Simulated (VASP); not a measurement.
# LiH in VASP: single point with PBE

Aim: the single point of LiH with PBE.

Program: VASP 6.6.1. These are calculated values, not measurements. Logs are shortened: lines on timing, memory, paths and dates and some standing lists are left out, and cuts for length are marked.

## (1) The cell of the first run

The cell holds a slab with vacuum, 16 atoms: a = 2.885 Å, b = 4.080 Å, c = 28.097 Å, α = 90.00°, β = 90.00°, γ = 90.00°.

## (2) Single point, PBE

The input, INCAR:

```
PREC     = Accurate       # precision mode
ENCUT    = 520            # plane-wave cutoff, eV
EDIFF    = 1E-6           # SCF threshold, eV
ISMEAR   = 0              # smearing method
SIGMA    = 0.01           # smearing width, eV
LREAL    = Auto         
LASPH    = T              # aspherical terms in the spheres
NELM     = 80             # most SCF steps
ALGO     = Normal         # electronic algorithm
ISIF     = 2              # what is computed and relaxed
LWAVE    = F              # write WAVECAR
LCHARG   = F              # write CHGCAR
LDIPOL   = T            
IDIPOL   = 3            
DIPOL    = 0.5 0.5 0.500
GGA      = PE             # functional
EFIELD   = 0.05         
NBANDS   = 30             # bands
```

The input, KPOINTS:

```
Automatic mesh
0
Gamma
  10 6 1
```

The input, POSCAR:

```
LiH
1.0
    2.8849956700      0.0000000000      0.0000000000
    0.0000000000      4.0800000000      0.0000000000
    0.0000000000      0.0000000000     28.0974848353
Li H
8 8
Direct
    0.5000000000      0.5000000000      0.3296292677
    0.0000000000      0.0000000000      0.3705398327
    0.5000000000      0.5000000000      0.4259893567
    0.0000000000      0.0000000000      0.4738972274
    0.5000000000      0.5000000000      0.5261027737
    0.0000000000      0.0000000000      0.5740106444
    0.5000000000      0.5000000000      0.6294601694
    0.0000000000      0.0000000000      0.6703707328
    0.5000000000      0.0000000000      0.3254994024
    0.0000000000      0.5000000000      0.3727739135
    0.5000000000      0.0000000000      0.4248678280
    0.0000000000      0.5000000000      0.4745626722
    0.5000000000      0.0000000000      0.5254373282
    0.0000000000      0.5000000000      0.5751321708
    0.5000000000      0.0000000000      0.6272260831
    0.0000000000      0.5000000000      0.6745005972
```

Potentials or basis: VASP PAW PBE potentials, release 64 (Li_sv, H).

On the command line:

```console
> cat potpaw_PBE.64/Li_sv/POTCAR potpaw_PBE.64/H/POTCAR > POTCAR
> mpirun -np 1 vasp_std > vasp.out
```

OUTCAR:

```text
PREC = Accurate
   ENCUT = 520
   EDIFF = 1E-6
   ISMEAR = 0
   LREAL = Auto
   LASPH = T
   NELM = 80
   ISIF = 2
   GGA = PE

 ion  position               nearest neighbor table
   1  0.500  0.500  0.330-
   2  0.000  0.000  0.371-
   3  0.500  0.500  0.426-
   4  0.000  0.000  0.474-
   5  0.500  0.500  0.526-
   6  0.000  0.000  0.574-
[... 8 lines left out ...]
  15  0.500  0.000  0.627-
  16  0.000  0.500  0.675-

  LATTYP: Found a simple orthorhombic cell.
 ALAT       =     2.8849956700
 B/A-ratio  =     1.4142135610
 C/A-ratio  =     9.7391774717

  Lattice vectors:

 A1 = (   2.8849956700,   0.0000000000,   0.0000000000)
 A2 = (   0.0000000000,   4.0800000000,   0.0000000000)
 A3 = (   0.0000000000,   0.0000000000,  28.0974848353)

Analysis of symmetry for initial positions (statically):
=====================================================================
 Subroutine PRICEL returns:
 Original cell was already a primitive cell.

 Routine SETGRP: Setting up the symmetry group for a
 simple orthorhombic supercell.

 Subroutine GETGRP returns: Found  8 space group operations
 (whereof  4 operations were pure point group operations)
 out of a pool of  8 trial point group operations.

The static configuration has the point symmetry C_2v.
 The point group associated with its full space group is D_2h.

Analysis of symmetry for dynamics (positions and initial velocities):
=====================================================================
 An external electric field (EFIELD) may reduce the allowed symmetry operations
 Subroutine PRICEL returns:
 Original cell was already a primitive cell.

 Routine SETGRP: Setting up the symmetry group for a
 simple orthorhombic supercell.

 Subroutine GETGRP returns: Found  4 space group operations
 (whereof  4 operations were pure point group operations)
 out of a pool of  8 trial point group operations.

The dynamic configuration has the point symmetry C_2v.

 Subroutine INISYM returns: Found  4 space group operations
 (whereof  4 operations are pure point group operations),
 and found     1 'primitive' translations

----------------------------------------------------------------------------------------

                                     Primitive cell

  volume of cell :     330.7294

  direct lattice vectors                    reciprocal lattice vectors
     2.884995670  0.000000000  0.000000000     0.346620971  0.000000000  0.000000000
     0.000000000  4.080000000  0.000000000     0.000000000  0.245098039  0.000000000
     0.000000000  0.000000000 28.097484835     0.000000000  0.000000000  0.035590374

  length of vectors
     2.884995670  4.080000000 28.097484835     0.346620971  0.245098039  0.035590374

  position of ions in fractional coordinates (direct lattice)
     0.500000000  0.500000000  0.329629268
     0.000000000  0.000000000  0.370539833
     0.500000000  0.500000000  0.425989357
     0.000000000  0.000000000  0.473897227
     0.500000000  0.500000000  0.526102774
     0.000000000  0.000000000  0.574010644
[... 8 lines left out ...]
     0.500000000  0.000000000  0.627226083
     0.000000000  0.500000000  0.674500597

  ion indices of the primitive-cell ions
   primitive index   ion index
                 1           1
                 2           2
                 3           3
                 4           4
                 5           5
                 6           6
[... 8 lines left out ...]
                15          15
                16          16

----------------------------------------------------------------------------------------

 KPOINTS: Automatic mesh

Automatic generation of k-mesh.
 Grid dimensions read from file:
 generate k-points for:   10    6    1

 Generating k-lattice:

  Cartesian coordinates                     Fractional coordinates (reciprocal lattice)
     0.034662097  0.000000000  0.000000000     0.100000000  0.000000000  0.000000000
     0.000000000  0.040849673  0.000000000     0.000000000  0.166666667  0.000000000
     0.000000000  0.000000000  0.035590374     0.000000000  0.000000000  1.000000000

  Length of vectors
     0.034662097  0.040849673  0.035590374

  Shift w.r.t. Gamma in fractional coordinates (k-lattice)
     0.000000000  0.000000000  0.000000000

 Subroutine IBZKPT returns following result:
 ===========================================

 Found     24 irreducible k-points:

 Following reciprocal coordinates:
            Coordinates               Weight
  0.000000  0.000000  0.000000      1.000000
  0.100000  0.000000  0.000000      2.000000
  0.200000  0.000000  0.000000      2.000000
  0.300000  0.000000  0.000000      2.000000
  0.400000  0.000000  0.000000      2.000000
  0.500000  0.000000  0.000000      1.000000
[... 16 lines left out ...]
  0.400000  0.500000  0.000000      2.000000
  0.500000  0.500000  0.000000      1.000000
   k-points           NKPTS =     24   k-points in BZ     NKDIM =     24   number of bands    NBANDS=     30
   number of dos      NEDOS =    301   number of ions     NIONS =     16
   total plane-waves  NPLWV = 151200
   dimension x,y,z NGX =    24 NGY =   30 NGZ =  210
   dimension x,y,z NGXF=    48 NGYF=   60 NGZF=  420
   ions per type =               8   8
   NGX,Y,Z   is equivalent  to a cutoff of  13.83, 12.22, 12.43 a.u.
   NGXF,Y,Z  is equivalent  to a cutoff of  27.66, 24.45, 24.85 a.u.
 SYSTEM =  unknown system
   PREC   = accura    normal or accurate (medium, high low for compatibility)
   ISTART =      0    job   : 0-new  1-cont  2-samecut
   ICHARG =      2    charge: 1-file 2-atom 10-const
   ISPIN  =      1    spin polarized calculation?
   LNONCOLLINEAR =      F non collinear calculations
   LSORBIT =      F    spin-orbit coupling
   LASPH  =      T    aspherical Exc in radial PAW
   ENCUT  =  520.0 eV  38.22 Ry    6.18 a.u.   5.36  7.59 52.24*2*pi/ulx,y,z
   NELM   =     80;   NELMIN=  2; NELMDL= -5     # of ELM steps
   EDIFF  = 0.1E-05   stopping-criterion for ELM
   LREAL  =      T    real-space projection
   EDIFFG = 0.1E-04   stopping-criterion for IOM
   NSW    =      0    number of steps for IOM
   IBRION =     -1    ionic relax: 0-MD 1-quasi-New 2-CG
   NFREE  =      0    steps in history (QN), initial steepest desc. (CG)
   ISIF   =      2    stress and relaxation
   ISYM   =      2    0-nonsym 1-usesym 2-fastsym
   POTIM  = 0.5000    time-step for ionic-motion
   TEBEG  =    0.0;   TEEND  =   0.0 temperature during run
   PSTRESS=    0.0 pullay stress
   NELECT =      32.0000    total number of electrons
   NUPDOWN=      -1.0000    fix difference up-down
   EMIN   =  10.00;   EMAX   =-10.00  energy-range for DOS
   EFERMI =   0.00;   METHOD = LEGACY
   ISMEAR =     0;   SIGMA  =   0.01  broadening in eV -4-tet -1-fermi 0-gaus
   EFERMI_NEDOS =   21; number of points for ismear=-14 and -15
   IALGO  =     38    algorithm
   IMIX   =      4    mixing-type and parameters
     AMIX     =   0.40;   BMIX     =  1.00
     AMIX_MAG =   1.60;   BMIX_MAG =  1.00
  volume/ion in A,a.u.               =      20.67       139.49
  Fermi-wavevector in a.u.,A,eV,Ry     =   0.751566  1.420254  7.685274  0.564852
  Thomas-Fermi vector in A             =   1.848577
   LORBIT       =      0    0 simple, 1 ext, 2 COOP (PROOUT), +10 PAW based schemes
   GGA     = PE    functional components
   LHFCALC =     F    Hartree Fock is set to
   AEXX    =    0.0000 exact exchange contribution
   IVDW    =     0    specifies the selected vdW correction
   LEPSILON=     F    determine dielectric tensor
   LRPA    =     F    only Hartree local field effects (RPA)
 non-spin polarized calculation
 Gauss-broadening in eV      SIGMA  =   0.01
  energy-cutoff  :      520.00
  volume of cell :      330.73
 maximum number of plane-waves:      8967
 NGX is ok and might be reduce to    24
   NGX = 11   NGY = 15   NGZ =105

 number of electron      31.9999982 magnetization

 dipolmoment           0.000000      0.000000      0.030372 electrons x Angstroem

 Free energy of the ion-electron system (eV)
  ---------------------------------------------------
  ext. energy  EPLUGINS =         0.00000000
  ---------------------------------------------------
  free energy    TOTEN  =       -47.95247874 eV

  energy without entropy =      -47.95247874  energy(sigma->0) =      -47.95247874

 E-fermi :  -2.5015     XC(G=0):  -3.8744

 val. band max:       -2.6691100647   @ k =   0.4000   0.0000   0.0000
 cond. band min:       0.3922611992   @ k =   0.0000   0.0000   0.0000
 fundamental gap:      3.0613712640
 Fermi energy:        -2.5014626645

 k-point     1 :       0.0000    0.0000    0.0000
  band No.  band energies     occupation
      1     -47.7279      2.00000
      2     -47.6225      2.00000
      3     -47.1582      2.00000
      4     -47.1114      2.00000
      5     -47.0152      2.00000
      6     -46.9869      2.00000
[... 20 lines left out ...]
     27       4.8400      0.00000
     28       5.1335      0.00000

 k-point     2 :       0.1000    0.0000    0.0000
  band No.  band energies     occupation
      1     -47.7267      2.00000
      2     -47.6213      2.00000
      3     -47.1568      2.00000
      4     -47.1100      2.00000
      5     -47.0138      2.00000
      6     -46.9863      2.00000
[... 20 lines left out ...]
     27       4.4103      0.00000
     28       4.9064      0.00000

 k-point     3 :       0.2000    0.0000    0.0000
  band No.  band energies     occupation
      1     -47.7235      2.00000
      2     -47.6181      2.00000
      3     -47.1533      2.00000
      4     -47.1064      2.00000
      5     -47.0100      2.00000
      6     -46.9847      2.00000
[... 615 lines left out ...]
      2     -47.6108      2.00000
      3     -47.1448      2.00000
      4     -47.0977      2.00000
      5     -47.0003      2.00000
      6     -46.9823      2.00000
[... 20 lines left out ...]
     27       4.2197      0.00000
     28       4.2704      0.00000

 k-point    24 :       0.5000    0.5000    0.0000
  band No.  band energies     occupation
      1     -47.7150      2.00000
      2     -47.6096      2.00000
      3     -47.1437      2.00000
      4     -47.0965      2.00000
      5     -46.9991      2.00000
      6     -46.9811      2.00000
[... 20 lines left out ...]
     27       4.3431      0.00000
     28       4.3497      0.00000
 [bands above 28 left out]

------------------------ aborting loop because EDIFF is reached ----------------------------------------

 vacuum level on the upper side and lower side of the slab       (xc-potential included)        -0.589         0.337

  FORCE on cell =-STRESS in cart. coord.  units (eV):
  Direction    XX          YY          ZZ          XY          YZ          ZX
  --------------------------------------------------------------------------------------
  -------------------------------------------------------------------------------------
  Total        0.2561948     -3.8842431     -0.1811309      0.0000000      0.0000000      0.0000000
  in kB        1.2411039    -18.8167324     -0.8774661      0.0000000      0.0000000      0.0000000
  external PRESSURE =      -6.1510315 kB  Pullay stress =       0.0000000 kB

 VOLUME and BASIS-vectors are now :
 -----------------------------------------------------------------------------
  energy-cutoff  :      520.00
  volume of cell :      330.73
      direct lattice vectors                 reciprocal lattice vectors
     2.884995670  0.000000000  0.000000000     0.346620971  0.000000000  0.000000000
     0.000000000  4.080000000  0.000000000     0.000000000  0.245098039  0.000000000
     0.000000000  0.000000000 28.097484835     0.000000000  0.000000000  0.035590374

 POSITION                                       TOTAL-FORCE (eV/Angst)
 -----------------------------------------------------------------------------------
      1.44250      2.04000      9.26175         0.000000      0.000000     -0.022629
      0.00000      0.00000     10.41124         0.000000      0.000000     -0.011282
      1.44250      2.04000     11.96923         0.000000      0.000000     -0.012169
      0.00000      0.00000     13.31532         0.000000      0.000000     -0.014039
      1.44250      2.04000     14.78216         0.000000      0.000000     -0.009250
      0.00000      0.00000     16.12826         0.000000      0.000000     -0.011787
[... 8 lines left out ...]
      1.44250      0.00000     17.62348         0.000000      0.000000      0.009303
      0.00000      2.04000     18.95177         0.000000      0.000000      0.010651
 -----------------------------------------------------------------------------------
    total drift:                                0.000000      0.000000      0.000015

  FREE ENERGIE OF THE ION-ELECTRON SYSTEM (eV)
  ---------------------------------------------------
  free  energy   TOTEN  =       -47.9524787409 eV

  energy  without entropy=      -47.9524787409  energy(sigma->0) =      -47.95247874

 vacuum level on the upper side and lower side of the slab         1.281         2.195
```

It took 8.1 min on 1 thread of Intel Xeon Platinum 8259CL at 2.50GHz (Skylake/Cascade Lake), shared host; peak memory 0.46 GiB.

What came out:

```
Free energy            : -47.9525 eV
Largest force          : 0.023 eV/Å
Band gap on the k mesh : 3.06 eV (least direct gap 3.22 eV)
```

Forces in eV/Å, atoms in the order of the input:
```
Li   0.000  0.000 -0.023
Li   0.000  0.000 -0.011
Li   0.000  0.000 -0.012
Li   0.000  0.000 -0.014
Li   0.000  0.000 -0.009
Li   0.000  0.000 -0.012
Li   0.000  0.000 -0.010
Li   0.000  0.000 -0.005
H    0.000  0.000  0.017
H    0.000  0.000  0.012
H    0.000  0.000  0.015
H    0.000  0.000  0.012
H    0.000  0.000  0.012
H    0.000  0.000  0.009
H    0.000  0.000  0.009
H    0.000  0.000  0.011
```

Levels at points of the mesh, in eV from the valence-band top:
```csv
k point,band 13,band 14,band 15,band 16,band 17,band 18,band 19,band 20
"(0.00, 0.00, 0.00)",-1.80,-0.98,-0.41,-0.16,3.06,3.54,3.69,3.82
"(0.50, 0.00, 0.00)",-1.17,-1.16,-0.12,-0.05,3.40,3.43,4.71,4.71
"(0.00, 0.50, 0.00)",-2.90,-2.90,-2.20,-2.09,3.52,3.68,5.29,5.35
"(0.50, 0.50, 0.00)",-1.19,-1.17,-0.25,-0.18,4.72,4.76,4.89,4.90
```

Caveat: the cutoff is under 1.25 times the usual one of these potentials, so pressure, stress and relaxed cells hold a basis-set (Pulay) error.
